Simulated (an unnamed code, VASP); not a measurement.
# Mo2NO2 (Mo2NO2 MXene, 1 layer) in two plane-wave programs, part 2 of 2

Wanted: the spread between two codes on one cell, functional and k mesh. Of the first pair: The structure shown is the start of the unnamed-code relaxation below; VASP solves that cell, so the two are compared at the walk's first step.

VASP 6.6.1 and the unnamed code.

So far: Set-up; the unnamed code: relaxation, PBE; VASP: single point, PBE, start cell, pair 1.

## 3. VASP: single point, PBE, start cell, pair 1 (continued)

Level of this step: PBE, no spin polarisation; plane waves and PAW (O, Mo_sv, N) (VASP).

Numbers of over 12 decimals in the logs are rounded to 6 here.

From OUTCAR (step 3):

```text
ion  position               nearest neighbor table
   1  0.333  0.667  0.388-   3 2.05   3 2.05   3 2.05
   2  0.667  0.333  0.612-   4 2.05   4 2.05   4 2.05
   3  0.667  0.333  0.443-   1 2.05   1 2.05   1 2.05   5 2.07   5 2.07   5 2.07   4 2.89   4 2.89
                             4 2.89
   4  0.333  0.667  0.557-   2 2.05   2 2.05   2 2.05   5 2.07   5 2.07   5 2.07   3 2.89   3 2.89
                             3 2.89
   5  0.000  0.000  0.500-   4 2.07   4 2.07   3 2.07   4 2.07   3 2.07   3 2.07

  LATTYP: Found a hexagonal cell.
 ALAT       =     2.9532360000
 C/A-ratio  =     6.9727983134

 Subroutine GETGRP returns: Found 12 space group operations
 (whereof 12 operations were pure point group operations)

The static configuration has the point symmetry D_3d.

 Found     19 irreducible k-points:

   k-points           NKPTS =     19   k-points in BZ     NKDIM =     19   number of bands    NBANDS=     28

   dimension x,y,z NGX =    24 NGY =   24 NGZ =  160
   dimension x,y,z NGXF=    48 NGYF=   48 NGZF=  320

   ENCUT  =  520.0 eV  38.22 Ry    6.18 a.u.   5.49  5.49 38.29*2*pi/ulx,y,z

   NELECT =      45.0000    total number of electrons

 k-points in reciprocal lattice and weights: Automatic mesh
   0.00000000  0.00000000  0.00000000       0.007
   0.08333333 -0.00000000  0.00000000       0.042
   0.16666667  0.00000000  0.00000000       0.042
   0.25000000  0.00000000  0.00000000       0.042
   0.33333333  0.00000000  0.00000000       0.042
   0.41666667 -0.00000000  0.00000000       0.042
   0.50000000  0.00000000  0.00000000       0.021
   0.08333333  0.08333333  0.00000000       0.042
   0.16666667  0.08333333  0.00000000       0.083
[...]
0.33333333  0.25000000  0.00000000       0.083
   0.33333333  0.33333333  0.00000000       0.014

 dipolmoment           0.000000      0.000000     -0.000002 electrons x Angstroem

 average (electrostatic) potential at core
       1 -77.1432       2 -77.1433       3 -83.8462       4 -83.8463       5 -71.5997

 E-fermi :  -0.5267

 k-point     1 :       0.0000    0.0000    0.0000
  band No.  band energies     occupation
    ...
     21      -2.9052      2.00000
     22      -2.9052      2.00000
     23      -1.7524      2.00000
     24      -0.7472      1.97598
     25      -0.7472      1.97598
     26       0.4985      0.00000
     27       1.1961      0.00000
     28       1.1961      0.00000

 k-point     2 :       0.0833   -0.0000    0.0000
  band No.  band energies     occupation
    ...
     21      -2.7354      2.00000
     22      -2.4740      2.00000
     23      -1.7443      2.00000
     24      -0.6596      1.86897
     25      -0.6055      1.65672
     26       0.5325      0.00000
     27       1.1553      0.00000
     28       1.2553      0.00000

 k-point     3 :       0.1667    0.0000    0.0000
  band No.  band energies     occupation
    ...
     19      -4.9653      2.00000
     20      -4.1626      2.00000
     21      -2.9088      2.00000
     22      -1.8979      2.00000
     23      -1.3307      2.00000
     24      -0.3994      0.14520
     25      -0.2888      0.01701
     26       0.6266      0.00000
     27       1.3269      0.00000
     28       1.3837      0.00000

  Total        8.5504602      8.5504575      3.6983760      0.0000000      0.0000000      0.0000000
  in kB       88.0781009     88.0780734     38.0968898      0.0000000      0.0000000      0.0000000
  external PRESSURE =      71.4176880 kB  Pullay stress =       0.0000000 kB

  energy-cutoff  :      520.00
  volume of cell :      155.54
      direct lattice vectors                 reciprocal lattice vectors
     2.953236000  0.000000000  0.000000000     0.338611611  0.195497535  0.000000000
    -1.476618000  2.557577000  0.000000000     0.000000000  0.390995071  0.000000000
     0.000000000  0.000000000 20.592319000     0.000000000  0.000000000  0.048561796

 POSITION                                       TOTAL-FORCE (eV/Angst)
 -----------------------------------------------------------------------------------
      0.00000      1.70505      8.00000        -0.000000     -0.000000     -0.305173
      1.47662      0.85253     12.59232         0.000000     -0.000000      0.305173
      1.47662      0.85253      9.13089         0.000000     -0.000000     -1.017949
      0.00000      1.70505     11.46143        -0.000000      0.000000      1.017949
      0.00000      0.00000     10.29616         0.000000     -0.000000      0.000000
 -----------------------------------------------------------------------------------
    total drift:                               -0.000000     -0.002703     -0.000744

  FREE ENERGIE OF THE ION-ELECTRON SYSTEM (eV)
  ---------------------------------------------------
  free  energy   TOTEN  =       -44.6584093303 eV

  energy  without entropy=      -44.6271754277  energy(sigma->0) =      -44.64279238

 vacuum level on the upper side and lower side of the slab         5.457         5.457

 total charge
# of ion       s       p       d       tot
------------------------------------------
    1        1.580   3.419   0.000   4.999
    2        1.580   3.419   0.000   4.999
    3        2.298   6.269   3.985  12.552
    4        2.298   6.269   3.985  12.552
    5        1.253   2.601   0.000   3.854
--------------------------------------------------
tot          9.009  21.977   7.970  38.956

[... 3 further parts left out ...]
```

This run has no spin polarisation, so a moment on Mo, if there is one, isn't seen. Its electron count is odd, so without a moment it is a metal by construction.

## 4. Comparison

Known differences besides the potentials themselves: the cutoff is 420 eV in the unnamed code and 520 eV in VASP. Total energies have different zeros and are not compared.

Forces (eV/Å; atoms numbered as in POSCAR):

```csv
atom,"unnamed code x, y, z","VASP x, y, z"
O1,"0.000, 0.000, -0.261","0.000, 0.000, -0.305"
O2,"0.000, 0.000, 0.261","0.000, 0.000, 0.305"
Mo3,"0.000, 0.000, -1.008","0.000, 0.000, -1.018"
Mo4,"0.000, 0.000, 1.008","0.000, 0.000, 1.018"
N5,"0.000, 0.000, 0.000","0.000, 0.000, 0.000"
```

The forces differ by 17 meV/Å r.m.s., which is 4.3 % of the r.m.s. force of 0.388 eV/Å (both taken over all components). Where the cell holds vacuum, a pressure given here is an average over it and none of the material.

## 5. The unnamed code: relaxation, PBE

This run makes the geometry at which the two programs are then compared.

The structure compared here is the end of the unnamed-code relaxation.

This is the run of step 2 again, met here at its other cell.

## 6. VASP: single point, PBE, cell relaxed in part, pair 2

The same cell, functional, mesh and smearing now go to VASP, with its own data sets.

File INCAR:

```
SYSTEM = Mo2NO2
PREC = Accurate
ENCUT = 600
EDIFF = 1E-06
NELM = 120
ISMEAR = -1
SIGMA = 0.05
LREAL = .FALSE.
ALGO = Normal
GGA = PE
NBANDS = 28
LASPH = .TRUE.
LORBIT = 11
LWAVE = .FALSE.
LCHARG = .FALSE.
ISIF = 2
LDIPOL = .TRUE.
IDIPOL = 3
DIPOL = 0.5 0.5 0.5
LVHAR = .TRUE.
GGA_COMPAT = .FALSE.
NELMDL = -8
KPAR = 2
```

File POSCAR:

```
Mo2NO2
1.0
    3.1592622152      0.0000000000      0.0000000000
   -1.5796311076      2.7360013356      0.0000000000
    0.0000000000      0.0000000000     20.5923190107
O Mo N
2 2 1
Direct
    0.3333333333      0.6666666667      0.3990851841
    0.6666666667      0.3333333333      0.6009148235
    0.6666666667      0.3333333333      0.4492986795
    0.3333333333      0.6666666667      0.5507013165
    0.0000000000      0.0000000000      0.4999999964
```

File KPOINTS:

```
Automatic mesh
0
Gamma
12 12 1
0 0 0
```

The projector-augmented-wave data sets are O, Mo_sv and N (PBE family, release 64).

Command:

```console
mpirun -np 2 vasp_std
```

The log of the run:

```text
[... set-up lines as in an earlier step ...]
 entering main loop
       N       E                     dE             d eps       ncg     rms          rms(c)
DAV:   1     0.492754305883E+03    0.49275E+03   -0.27443E+04  1264   0.155E+03
DAV:   2    -0.189667171359E+02   -0.51172E+03   -0.50278E+03  1324   0.410E+02
DAV:   3    -0.532808911366E+02   -0.34314E+02   -0.33494E+02  1256   0.106E+02
DAV:   4    -0.543785438969E+02   -0.10977E+01   -0.10803E+01  1456   0.172E+01
[...]
DAV:  24    -0.454438173951E+02   -0.24161E-05   -0.12010E-07   644   0.239E-03    0.733E-04
DAV:  25    -0.454438195571E+02   -0.21620E-05   -0.10546E-07   644   0.126E-03    0.169E-04
DAV:  26    -0.454438202084E+02   -0.65132E-06   -0.35484E-08   580   0.744E-04
   1 F= -.45443820E+02 E0= -.45431175E+02  d E =-.252909E-01
```

Parts of OUTCAR (step 6):

```text
  Total        0.1920321      0.1920321      0.0542748      0.0000000      0.0000000      0.0000000
  in kB        1.7285311      1.7285311      0.4885414      0.0000000      0.0000000      0.0000000
  external PRESSURE =       1.3152012 kB  Pullay stress =       0.0000000 kB

 POSITION                                       TOTAL-FORCE (eV/Angst)
 -----------------------------------------------------------------------------------
     -0.00000      1.82400      8.21809         0.000000      0.000000     -0.026756
      1.57963      0.91200     12.37423         0.000000      0.000000      0.026756
      1.57963      0.91200      9.25210        -0.000000     -0.000000     -0.036736
     -0.00000      1.82400     11.34022        -0.000000      0.000000      0.036736
      0.00000      0.00000     10.29616         0.000000      0.000000      0.000000
 -----------------------------------------------------------------------------------
    total drift:                                0.000000      0.000000      0.000133

  FREE ENERGIE OF THE ION-ELECTRON SYSTEM (eV)
  ---------------------------------------------------
  free  energy   TOTEN  =       -45.4438202084 eV

  energy  without entropy=      -45.4185293172  energy(sigma->0) =      -45.43117476

[... 1 part as in an earlier step ...]

[... 2 further parts left out ...]
[key lines of the parts left out:]
E-fermi :  -1.4306
```

## 7. Differences

What differs besides the data sets and the points named for the pairs above, as far as they apply: the cutoff is 420 eV in the unnamed code and 600 eV in VASP; the unnamed code's pressure holds a Pulay correction, VASP's none. Total energies have different zeros and are not compared.

The two programs side by side:

```csv
quantity,unnamed code,VASP,difference
pressure (GPa),0.02,0.13,-0.11
"work function, lower of the two faces (eV)",6.13,6.15,-0.02
"work function, higher of the two faces (eV)",6.13,6.15,-0.02
```

The largest component of a force difference here is 44 meV/Å. Where the cell holds vacuum, a pressure given here is an average over it and none of the material.

## 8. Summary of results

```
r.m.s. force difference (single point, PBE, start cell, pair 1)           : 4.3 % of the r.m.s. force
r.m.s. force difference (single point, PBE, cell relaxed in part, pair 2) : 18 meV/Å
```

The r.m.s. force difference is 18 meV/Å (single point, PBE, cell relaxed in part, pair 2), beyond the 12 meV/Å picked in this series as the mark of a large difference. What causes the difference of the single point, PBE, start cell, pair 1 pair stays open here. What causes the difference of the single point, PBE, cell relaxed in part, pair 2 pair stays open here. How closely two codes agree says nothing of how well the functional describes the real material.

[Lines on the potential files, build, host, timing and source positions are cut from VASP's logs without a mark.]

[Logs are printed without paths, hosts, clocks, repeated set-up lines and the standing remarks that a program may print on its own settings, such as how far it seeks lower states.]

[Hosts, paths, dates, database ids (printed as entryN), source tags and the programs' standing remarks are cut or masked in the printed files.]

[VASP runs that did not converge can be left out without a line of their own.]
